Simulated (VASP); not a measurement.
Level of theory: PBE GGA, VASP's PBE PAW potentials (set 64) (plane waves; VASP).

VASP input:

**KPOINTS**
```
Automatic mesh
0
Gamma
8 8 8
0 0 0
```

### POSCAR
```
Si
1
   -0.0000000000     2.7342071091     2.7342071091
    2.7342071091    -0.0000000000     2.7342071091
    2.7342071091     2.7342071091    -0.0000000000
Si
2
Direct
  0.0000000000   0.0000000000   0.0000000000
  0.2500000000   0.2500000000   0.2500000000
```

**INCAR**
```
EDIFFG = -0.01
NSW = 60   # most ionic steps
NELM = 100   # most electronic steps
EDIFF = 1E-6
ALGO = Normal
IBRION = 2
ISIF = 3   # ions, shape and volume
LASPH = T   # aspherical one-centre terms
LREAL = F
SIGMA = 0.05   # width (eV)
PREC = Accurate
SYSTEM = Si
LWAVE = F
LCHARG = F
GGA = PE   # PBE
ENCUT = 400   # plane-wave cut-off (eV)
ISMEAR = 0
```

POTCAR, in this order: Si (PBE.64 set). Program: vasp_std.

Output of the run:

**OSZICAR**
```
       N       E                     dE             d eps       ncg     rms          rms(c)
DAV:   1     0.371592733146E+01    0.37159E+01   -0.27400E+03   464   0.619E+02
DAV:   2    -0.108038099437E+02   -0.14520E+02   -0.13800E+02   704   0.717E+01
DAV:   3    -0.110137656216E+02   -0.20996E+00   -0.20996E+00   600   0.108E+01
DAV:   4    -0.110147757470E+02   -0.10101E-02   -0.10101E-02   752   0.818E-01
DAV:   5    -0.110147763874E+02   -0.64041E-06   -0.64041E-06   584   0.186E-02    0.475E+00
DAV:   6    -0.108983959387E+02    0.11638E+00   -0.75859E-02   624   0.144E+00    0.290E+00
DAV:   7    -0.108445331349E+02    0.53863E-01   -0.14550E-01   568   0.212E+00    0.175E-01
DAV:   8    -0.108456487025E+02   -0.11156E-02   -0.38370E-03   552   0.466E-01    0.754E-02
DAV:   9    -0.108458461358E+02   -0.19743E-03   -0.18788E-04   656   0.106E-01    0.539E-02
DAV:  10    -0.108458732216E+02   -0.27086E-04   -0.31647E-05   576   0.418E-02    0.769E-03
DAV:  11    -0.108458731517E+02    0.69908E-07   -0.58411E-07   640   0.549E-03
   1 F= -.10845873E+02 E0= -.10845873E+02  d E =-.108459E+02
```

File OUTCAR:
```
------------------------ aborting loop because EDIFF is reached ----------------------------------------
  FORCE on cell =-STRESS in cart. coord.  units (eV):
  Direction    XX          YY          ZZ          XY          YZ          ZX
  --------------------------------------------------------------------------------------
  Total        0.0034870      0.0034870      0.0034870      0.0000000      0.0000000      0.0000000
  in kB        0.1366596      0.1366596      0.1366596      0.0000000      0.0000000      0.0000000
  external PRESSURE =       0.1366596 kB  Pullay stress =       0.0000000 kB
  volume of cell :       40.88
      direct lattice vectors                 reciprocal lattice vectors
     0.000000000  2.734207109  2.734207109    -0.182868371  0.182868371  0.182868371
     2.734207109  0.000000000  2.734207109     0.182868371 -0.182868371  0.182868371
     2.734207109  2.734207109  0.000000000     0.182868371  0.182868371 -0.182868371
 POSITION                                       TOTAL-FORCE (eV/Angst)
 -----------------------------------------------------------------------------------
      0.00000      0.00000      0.00000        -0.000000     -0.000000     -0.000000
      1.36710      1.36710      1.36710         0.000000      0.000000      0.000000
 -----------------------------------------------------------------------------------
    total drift:                                0.000000      0.000000     -0.000000
  FREE ENERGIE OF THE ION-ELECTRON SYSTEM (eV)
  ---------------------------------------------------
  free  energy   TOTEN  =       -10.8458731517 eV

  energy  without entropy=      -10.8458731517  energy(sigma->0) =      -10.84587315

 reached required accuracy - stopping structural energy minimisation
```
(Selected blocks of OUTCAR.)

File OUTCAR:
```
 val. band max:        5.6191852066   @ k =   0.0000   0.0000   0.0000

 cond. band min:       6.2689845436   @ k =   0.3750   0.3750   0.0000


 Fermi energy:         5.8791211770

 k-point     1 :       0.0000    0.0000    0.0000
  band No.  band energies     occupation
      1      -6.1970      2.00000
      2       5.6192      2.00000
      3       5.6192      2.00000
      4       5.6192      2.00000
      5       8.1760      0.00000
      6       8.1760      0.00000
      7       8.1760      0.00000
      8       8.7548      0.00000

 k-point     2 :       0.1250    0.0000    0.0000
  band No.  band energies     occupation
      1      -5.9966      2.00000
      2       4.0282      2.00000
      3       5.3366      2.00000
      4       5.3366      2.00000
      5       8.0628      0.00000
      6       8.5916      0.00000
      7       8.5916      0.00000
      8      10.1533      0.00000

 k-point     3 :       0.2500    0.0000    0.0000
  band No.  band energies     occupation
      1      -5.4120      2.00000
      2       1.7323      2.00000
      3       4.8739      2.00000
      4       4.8739      2.00000
      5       7.5791      0.00000
      6       9.1094      0.00000
      7       9.1094      0.00000
      8      12.3716      0.00000

 k-point     4 :       0.3750    0.0000    0.0000
  band No.  band energies     occupation
      1      -4.5373      2.00000
      2      -0.2524      2.00000
      3       4.5510      2.00000
      4       4.5510      2.00000
      5       7.2145      0.00000
      6       9.0723      0.00000
      7       9.0723      0.00000
      8      13.4568      0.00000

 k-point     5 :       0.5000    0.0000    0.0000
  band No.  band energies     occupation
      1      -3.9178      2.00000
      2      -1.2506      2.00000
      3       4.4404      2.00000
      4       4.4404      2.00000
      5       7.0864      0.00000
      6       8.9684      0.00000
      7       8.9684      0.00000
...
```

The compound is Si in the diamond structure. It was relaxed first. The start is the result of an earlier pass.
